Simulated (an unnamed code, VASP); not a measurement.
# Cross-check of ZrSe2 between VASP and the unnamed code, part 2 of 2

One calculation is typed for both programs; each brings its own data sets. How far apart do they land? Of the first pair: The structure shown is the start of the unnamed-code relaxation below; VASP solves that cell, so the two are compared at the walk's first step.

VASP 6.6.1 and the unnamed code.

So far: Set-up; the unnamed code: relaxation, PBE with D3(BJ); VASP: single point, PBE with D3(BJ), start cell, pair 1.

## 3. VASP: single point, PBE with D3(BJ), start cell, pair 1 (continued)

Level of this step: PBE with D3(BJ); plane waves and PAW (Se, Zr_sv) (VASP).

Numbers of over 12 decimals in the logs are rounded to 6 here.

OUTCAR, selected parts (step 3):

```text
ion  position               nearest neighbor table
   1  0.333  0.667  0.000-   3 2.76   3 2.76   3 2.76
   2  0.667  0.333  0.515-   3 2.76   3 2.76   3 2.76
   3  0.000  0.000  0.257-   1 2.76   1 2.76   2 2.76   2 2.76   1 2.76   2 2.76

  LATTYP: Found a hexagonal cell.
 ALAT       =     3.9300000000
 C/A-ratio  =     1.5623409669

 Subroutine GETGRP returns: Found 12 space group operations
 (whereof  6 operations were pure point group operations)

The static configuration has the point symmetry C_3v.
 The point group associated with its full space group is D_3d.

 Found     35 irreducible k-points:

   k-points           NKPTS =     35   k-points in BZ     NKDIM =     35   number of bands    NBANDS=     18

   dimension x,y,z NGX =    28 NGY =   28 NGZ =   40
   dimension x,y,z NGXF=    56 NGYF=   56 NGZF=   80

   ENCUT  =  400.0 eV  29.40 Ry    5.42 a.u.   6.41  6.41 10.01*2*pi/ulx,y,z

   NELECT =      24.0000    total number of electrons

 k-points in reciprocal lattice and weights: Automatic mesh
   0.00000000  0.00000000  0.00000000       0.004
   0.12500000  0.00000000  0.00000000       0.023
   0.25000000  0.00000000  0.00000000       0.023
   0.37500000  0.00000000  0.00000000       0.023
   0.50000000  0.00000000  0.00000000       0.012
   0.12500000  0.12500000  0.00000000       0.023
   0.25000000  0.12500000  0.00000000       0.047
   0.37500000  0.12500000  0.00000000       0.047
   0.25000000  0.25000000  0.00000000       0.023
[...]
0.25000000  0.25000000  0.50000000       0.023
   0.37500000  0.25000000  0.50000000       0.023

 average (electrostatic) potential at core
       1 -53.8313       2 -53.8313       3 -81.0712

 E-fermi :   4.0521

 k-point     1 :       0.0000    0.0000    0.0000
  band No.  band energies     occupation
    ...
      8       1.1670      2.00000
      9       1.1670      2.00000
     10       3.5921      2.00000
     11       3.5921      2.00000
     12       3.9080      2.00000
     13       4.7281      0.00000
     14       4.7281      0.00000
     15       5.2469      0.00000
     16       7.6110      0.00000
     17       7.6110      0.00000
    ...

 k-point     2 :       0.1250    0.0000    0.0000
  band No.  band energies     occupation
    ...
      8       1.0312      2.00000
      9       1.2359      2.00000
     10       2.5938      2.00000
     11       3.1736      2.00000
     12       3.7603      2.00000
     13       4.7825      0.00000
     14       5.1468      0.00000
     15       5.4652      0.00000
     16       7.3460      0.00000
     17       7.5984      0.00000
    ...

 k-point     3 :       0.2500    0.0000    0.0000
  band No.  band energies     occupation
    ...
      8       0.8062      2.00000
      9       1.2077      2.00000
     10       1.3761      2.00000
     11       2.6389      2.00000
     12       3.1188      2.00000
     13       4.5809      0.00000
     14       5.6197      0.00000
     15       5.8511      0.00000
     16       7.6244      0.00000
     17       7.7756      0.00000
    ...

 Edisp (eV)   -1.07502

  Total      -3.84238    -3.84238    -2.15394     0.00000     0.00000     0.00000
  in kB     -74.95952   -74.95953   -42.02036     0.00000     0.00000     0.00000
  external pressure =      -63.98 kB  Pullay stress =        0.00 kB

  energy-cutoff  :      400.00
  volume of cell :       82.13
      direct lattice vectors                 reciprocal lattice vectors
     3.930000000  0.000000000  0.000000000     0.254452926  0.146908458  0.000000000
    -1.965000000  3.403480000  0.000000000     0.000000000  0.293816917  0.000000000
     0.000000000  0.000000000  6.140000000     0.000000000  0.000000000  0.162866450

 POSITION                                       TOTAL-FORCE (eV/Angst)
 -----------------------------------------------------------------------------------
     -0.00000      2.26899      0.00000        -0.000000      0.000000      0.546859
      1.96500      1.13449      3.16000         0.000000     -0.000000     -0.546859
      0.00000      0.00000      1.58000         0.000000      0.000000     -0.000000
 -----------------------------------------------------------------------------------
    total drift:                               -0.000000     -0.000000      0.000004

  FREE ENERGIE OF THE ION-ELECTRON SYSTEM (eV)
  ---------------------------------------------------
  free  energy   TOTEN  =       -20.5528674188 eV

  energy  without entropy=      -20.5528674188  energy(sigma->0) =      -20.55286742

 total charge
# of ion       s       p       d       tot
------------------------------------------
    1        1.462   2.366   0.023   3.851
    2        1.462   2.366   0.023   3.851
    3        2.159   5.993   1.378   9.530
--------------------------------------------------
tot          5.083  10.726   1.424  17.232

[... 3 further parts left out ...]
```

The run ends at a pressure of -6.40 GPa, with forces up to 0.55 eV/Å.

## 4. Differences

Known differences besides the potentials themselves: fixed occupations in the unnamed code, narrow Gaussian smearing in VASP; the data sets hold 44 valence electrons in the unnamed code (on its default PAW (the set named soft_2) files) and 24 in VASP; the cutoff is 420 eV in the unnamed code and 400 eV in VASP. Total energies have different zeros and are not compared.

Forces (eV/Å; atoms numbered as in POSCAR):

```tsv
atom	unnamed code x, y, z	VASP x, y, z
Se1	0.000, 0.000, 0.560	0.000, 0.000, 0.547
Se2	0.000, 0.000, -0.560	0.000, 0.000, -0.547
Zr3	0.000, 0.000, 0.000	0.000, 0.000, 0.000
```

The forces differ by 6.3 meV/Å r.m.s., which is 2.5 % of the r.m.s. force of 0.258 eV/Å (both taken over all components).

## 5. The unnamed code: relaxation, PBE with D3(BJ)

This run makes the geometry at which the two programs are then compared. The cell compared in this pair holds 78.94 Å³, against 82.13 Å³ for the pair before.

The structure compared here is the end of the unnamed-code relaxation.

This is the run of step 2 again, met here at its other cell.

## 6. VASP: single point, PBE with D3(BJ), cell relaxed in part, pair 2

The same cell, functional and mesh now go to VASP, with its own data sets.

INCAR

```
SYSTEM = ZrSe2
PREC = Accurate
ENCUT = 500
EDIFF = 1E-06
NELM = 120
ISMEAR = 0
SIGMA = 0.01
LREAL = .FALSE.
ALGO = Normal
GGA = PE
IVDW = 12
NBANDS = 18
LASPH = .TRUE.
LORBIT = 11
LWAVE = .FALSE.
LCHARG = .FALSE.
ISIF = 2
GGA_COMPAT = .FALSE.
EFERMI = MIDGAP
```

POSCAR

```
ZrSe2
1.0
    3.9300000000      0.0000000000      0.0000000000
   -1.9650000000      3.4034798369      0.0000000000
    0.0000000000      0.0000000000      5.9016276255
Se Zr
2 1
Direct
    0.3333333333      0.6666666667      0.0020669959
    0.6666666667      0.3333333333      0.5125909845
    0.0000000000      0.0000000000      0.2573289902
```

KPOINTS

```
Automatic mesh
0
Gamma
8 8 4
0 0 0
```

PAW data sets: Se and Zr_sv (PBE family, release 64).

Command:

```
mpirun -np 1 vasp_std
```

What it wrote:

```text
[... set-up lines as in an earlier step ...]
 entering main loop
       N       E                     dE             d eps       ncg     rms          rms(c)
DAV:   1     0.165723169736E+03    0.16572E+03   -0.11430E+04  1260   0.116E+03
DAV:   2    -0.947596864408E+01   -0.17520E+03   -0.17135E+03  1614   0.286E+02
DAV:   3    -0.210929514819E+02   -0.11617E+02   -0.11569E+02  2184   0.626E+01
DAV:   4    -0.213298133800E+02   -0.23686E+00   -0.23662E+00  1646   0.880E+00
[...]
DAV:  12    -0.194791685998E+02   -0.75654E-05   -0.27173E-05  1416   0.298E-02    0.831E-03
DAV:  13    -0.194791696368E+02   -0.10371E-05   -0.15080E-06  1352   0.747E-03    0.357E-03
DAV:  14    -0.194791698143E+02   -0.17749E-06   -0.66217E-07   960   0.448E-03
   1 F= -.20600433E+02 E0= -.20600433E+02  d E =-.292054E-65
```

OUTCAR, selected parts (step 6):

```text
 Edisp (eV)   -1.12126

  Total      -2.70147    -2.70147     0.04147     0.00000     0.00000     0.00000
  in kB     -54.83068   -54.83068     0.84169     0.00000     0.00000     0.00000
  external pressure =      -36.27 kB  Pullay stress =        0.00 kB

 POSITION                                       TOTAL-FORCE (eV/Angst)
 -----------------------------------------------------------------------------------
     -0.00000      2.26899      0.01220        -0.000000     -0.000000     -0.022500
      1.96500      1.13449      3.02512         0.000000      0.000000      0.022500
      0.00000      0.00000      1.51866        -0.000000     -0.000000     -0.000000
 -----------------------------------------------------------------------------------
    total drift:                               -0.000000     -0.000000      0.000005

  FREE ENERGIE OF THE ION-ELECTRON SYSTEM (eV)
  ---------------------------------------------------
  free  energy   TOTEN  =       -20.6004325834 eV

  energy  without entropy=      -20.6004325834  energy(sigma->0) =      -20.60043258

[... 1 part as in an earlier step ...]

[... 2 further parts left out ...]
[key lines of the parts left out:]
E-fermi :   4.5648
```

The run ends at a pressure of -3.63 GPa, with forces up to 0.022 eV/Å.

## 7. Side by side

What differs besides the data sets and the points named for the pairs above, as far as they apply: the data sets hold 44 valence electrons in the unnamed code (on its default PAW (the set named soft_2) files) and 24 in VASP; the cutoff is 420 eV in the unnamed code and 500 eV in VASP; the unnamed code's pressure holds a Pulay correction, VASP's none. Total energies have different zeros and are not compared.

The two programs side by side:

```tsv
quantity	unnamed code	VASP	difference
pressure (GPa)	-3.72	-3.63	-0.09
gap on the k mesh (eV)	0.240	0.238	+0.002
```

The largest component of a force difference here is 14 meV/Å. A gap on the mesh is an upper bound, since the band edges may lie between its points.

## 8. Outcome

```json
{
 "r.m.s. force difference (single point, PBE with D3(BJ), start cell, pair 1)": "2.5 % of the r.m.s. force",
 "difference in gap on the k mesh (single point, PBE with D3(BJ), cell relaxed in part, pair 2)": "0.0025 eV",
 "r.m.s. force difference (single point, PBE with D3(BJ), cell relaxed in part, pair 2)": "6.8 meV/Å"
}
```

What this shows: The r.m.s. force difference is 2.5 % of the r.m.s. force (single point, PBE with D3(BJ), start cell, pair 1), within the 3 % picked in this series as the mark of a large difference. The data sets hold unlike numbers of valence electrons (44 in the unnamed code and 24 in VASP), so part of the differences may come from the potentials. Such differences can come from data sets, numerical settings and the points named under the comparisons, not from the functional's error against experiment.

[Lines on the potential files, build, host, timing and source positions are cut from VASP's logs without a mark.]

[Logs are printed without paths, hosts, clocks, repeated set-up lines and the standing remarks that a program may print on its own settings, such as how far it seeks lower states.]

[Hosts, paths, dates, database ids (printed as entryN), source tags and the programs' standing remarks are cut or masked in the printed files.]

[VASP runs that did not converge can be left out without a line of their own.]
